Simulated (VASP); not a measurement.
# LiGeN (P1) in VASP: notebook, part 2 of 2

VASP 6.6.1. The steps go on from the part before.

## 3. Relaxation of cell and atoms, PBE

This run uses another cell than the first one, of 12.86 Å³/atom, 1.013 times its volume.

INCAR reads:

```
PREC     = Normal         # precision mode
ENCUT    = 520            # plane-wave cutoff, eV
EDIFF    = 1E-5           # SCF threshold, eV
ISMEAR   = 0              # smearing method
SIGMA    = 0.05           # smearing width, eV
LREAL    = Auto         
LASPH    = T              # aspherical terms in the spheres
NELM     = 80             # most SCF steps
ALGO     = Fast           # electronic algorithm
ISIF     = 3              # what is computed and relaxed
LWAVE    = F              # write WAVECAR
LCHARG   = F              # write CHGCAR
GGA      = PE             # functional
IBRION   = 2              # ionic algorithm
NSW      = 110            # ionic steps
EDIFFG   = -0.03          # ionic threshold
ISYM     = 0            
KPAR     = 4
```

KPOINTS reads:

```
Automatic mesh
0
Gamma
  4 7 2
```

POSCAR reads:

```
LiGeN
1.0
    6.1301697700      0.0089882700     -0.0462135100
    1.5363881900      2.6213578100     -0.0268071900
    0.0266193300      1.6326593900      9.5985684300
Li Ge N
4 4 4
Direct
    0.3334848700      0.9080851700      0.4974314700
    0.8373138600      0.8874866800      0.5005482100
    0.0707937700      0.9431007300      0.9967810700
    0.5706386200      0.9351372600      0.9999491300
    0.1162427100      0.7683356000      0.2713805600
    0.6281417000      0.7466043700      0.2730883400
    0.2119296000      0.3710659100      0.7641994900
    0.7077930000      0.4195494800      0.7735104700
    0.4876812000      0.3049359000      0.3810608400
    0.9742237600      0.3332110500      0.3744857600
    0.3735440800      0.6666618800      0.8702788700
    0.8839175800      0.6803816100      0.8728193200
```

Potentials or basis: VASP PAW PBE potentials, release 64 (Li_sv, Ge_d, N).

Started as:

```sh
$ cat potpaw_PBE.64/Li_sv/POTCAR potpaw_PBE.64/Ge_d/POTCAR potpaw_PBE.64/N/POTCAR > POTCAR
$ mpirun -np 4 vasp_std > vasp.out
```

OUTCAR:

```text
PREC = Normal
   ENCUT = 520
   EDIFF = 1E-5
   ISMEAR = 0
   LREAL = Auto
   LASPH = T
   NELM = 80
   ISIF = 3
   GGA = PE
   IBRION = 2
   NSW = 110
   EDIFFG = -0.03
   ISYM = 0

 ion  position               nearest neighbor table
   1  0.333  0.908  0.497-   9 2.09   9 2.10  10 2.15   5 2.76
   2  0.837  0.887  0.501-  10 2.05   9 2.09  10 2.18   6 2.74
   3  0.071  0.943  0.997-  11 2.10  12 2.10  12 2.14   5 2.64   8 2.76
   4  0.571  0.935  1.000-  11 2.12  12 2.14   6 2.63
   5  0.116  0.768  0.271-  10 1.92  10 2.08   9 2.15   3 2.64   1 2.76
   6  0.628  0.747  0.273-   9 1.93  10 2.00   9 2.11   4 2.63   2 2.74
   7  0.212  0.371  0.764-  11 1.97  11 2.00  12 2.10
   8  0.708  0.420  0.774-  12 1.95  12 2.02  11 2.07   3 2.76
   9  0.488  0.305  0.381-   6 1.93   1 2.09   2 2.09   1 2.10   6 2.11   5 2.15
  10  0.974  0.333  0.374-   5 1.92   6 2.00   2 2.05   5 2.08   1 2.15   2 2.18
  11  0.374  0.667  0.870-   7 1.97   7 2.00   8 2.07   3 2.10   4 2.12
  12  0.884  0.680  0.873-   8 1.95   8 2.02   7 2.10   3 2.10   3 2.14   4 2.14

[... 411 lines left out ...]
 E-fermi :   4.6281     XC(G=0): -10.2201

 val. band max:        4.2663222645   @ k =   0.5000   0.1429  -0.0000
 cond. band min:       5.6212613272   @ k =   0.0000   0.0000   0.0000
 fundamental gap:      1.3549390626
 Fermi energy:         4.6280572094

 k-point     1 :       0.0000    0.0000    0.0000
  band No.  band energies     occupation
      1     -40.7784      2.00000
      2     -40.7625      2.00000
      3     -40.7559      2.00000
      4     -40.7392      2.00000
      5     -19.8902      2.00000
      6     -19.8307      2.00000
[... 1309 lines left out ...]
     51       9.5766      0.00000
     52       9.9549      0.00000

 [... further k-points ...]

------------------------ aborting loop because EDIFF is reached ----------------------------------------

  FORCE on cell =-STRESS in cart. coord.  units (eV):
  Direction    XX          YY          ZZ          XY          YZ          ZX
  --------------------------------------------------------------------------------------
  -------------------------------------------------------------------------------------
  Total       -0.0176900     -0.0448702      0.0461699      0.0085968      0.0019088      0.0140893
  in kB       -0.1860326     -0.4718665      0.4855341      0.0904060      0.0200732      0.1481668
  external PRESSURE =      -0.0574550 kB  Pullay stress =       0.0000000 kB
[... 27 lines left out ...]
  FREE ENERGIE OF THE ION-ELECTRON SYSTEM (eV)
  ---------------------------------------------------
  free  energy   TOTEN  =       -62.6625852482 eV

  energy  without entropy=      -62.6625852482  energy(sigma->0) =      -62.66258525

 reached required accuracy - stopping structural energy minimisation
```

OSZICAR:

```text
N       E                     dE             d eps       ncg     rms          rms(c)
DAV:   1     0.112161145307E+04    0.11216E+04   -0.39920E+04  3800   0.387E+03
DAV:   2     0.192461826319E+03   -0.92915E+03   -0.90010E+03  3120   0.104E+03
[... 354 lines left out ...]
DAV:   1    -0.626633520982E+02   -0.11034E-02   -0.11182E-01  4132   0.235E+00    0.190E-01
RMM:   2    -0.626627620217E+02    0.59008E-03   -0.30606E-03  3900   0.456E-01    0.995E-02
RMM:   3    -0.626625722020E+02    0.18982E-03   -0.12348E-03  4047   0.246E-01    0.240E-02
RMM:   4    -0.626625771764E+02   -0.49744E-05   -0.28655E-04  4511   0.127E-01    0.129E-02
RMM:   5    -0.626625831644E+02   -0.59880E-05   -0.10066E-04  4466   0.678E-02    0.731E-03
RMM:   6    -0.626625852482E+02   -0.20838E-05   -0.35748E-05  3316   0.410E-02
  24 F= -.62662585E+02 E0= -.62662585E+02  d E =-.336610E-03
```

CONTCAR:

```text
LiGeN
   1.00000000000000
     6.0410763441116844    0.0005644405287299   -0.0267377033107464
     1.5105285735236831    2.6173373601174310   -0.0062916644078123
     0.0541388809739432    1.6892372376531664    9.6360628589123234
  Li              Ge              N
     4     4     4
Direct
     0.3340179626435530    0.9100212264039539    0.5066672643410066
     0.8330403787516084    0.9139305275084268    0.5062365007660793
     0.0707143585642019    0.9260853566528557    0.9967315515860351
     0.5713564489775582    0.9248227332864614    0.9964948611858124
     0.1286687898221959    0.7287791794124999    0.2732788901394468
     0.6286297813001651    0.7287995068333166    0.2731247292658300
     0.2013646723843257    0.4115008252024537    0.7639652370811986
     0.7012326614840216    0.4116686225222742    0.7640433536045119
     0.4785584026159319    0.3277737840697905    0.3780715533055868
     0.9784811583375697    0.3281396036655551    0.3779980980074930
     0.3847516752339999    0.6763735502338765    0.8695004364558393
     0.8848884598848734    0.6766607242085286    0.8694210542611540

  0.00000000E+00  0.00000000E+00  0.00000000E+00
  0.00000000E+00  0.00000000E+00  0.00000000E+00
  0.00000000E+00  0.00000000E+00  0.00000000E+00
  0.00000000E+00  0.00000000E+00  0.00000000E+00
  0.00000000E+00  0.00000000E+00  0.00000000E+00
  0.00000000E+00  0.00000000E+00  0.00000000E+00
  0.00000000E+00  0.00000000E+00  0.00000000E+00
  0.00000000E+00  0.00000000E+00  0.00000000E+00
  0.00000000E+00  0.00000000E+00  0.00000000E+00
  0.00000000E+00  0.00000000E+00  0.00000000E+00
  0.00000000E+00  0.00000000E+00  0.00000000E+00
  0.00000000E+00  0.00000000E+00  0.00000000E+00
```

Run time: 23 min. Hardware: 4 MPI ranks of AMD EPYC 7R13 (Zen 3), shared host; peak memory 0.28 GiB.

These settings aren't checked as converged: the numbers below hold their error.

Results:

```yaml
Free_energy: -62.6626 eV
Relaxed_volume: 12.70 Å³/atom
Relaxed_cell: a = 6.041 Å, b = 3.022 Å, c = 9.783 Å, α = 81.36°, β = 89.93°, γ = 60.00°
Space_group_after_relaxing_to_0.05_Å: Cm (No. 8)
Energy_gained_by_relaxing: 25.8 meV/atom
Ionic_steps: 24
Largest_force_after_relaxing: 0.024 eV/Å
Band_gap_on_the_k_mesh: 1.35 eV
```

Caveat: the cutoff is under 1.25 times the usual one of these potentials, so pressure, stress and relaxed cells hold a basis-set (Pulay) error; an odd mesh through Γ misses points on the zone boundary, where band edges often lie.
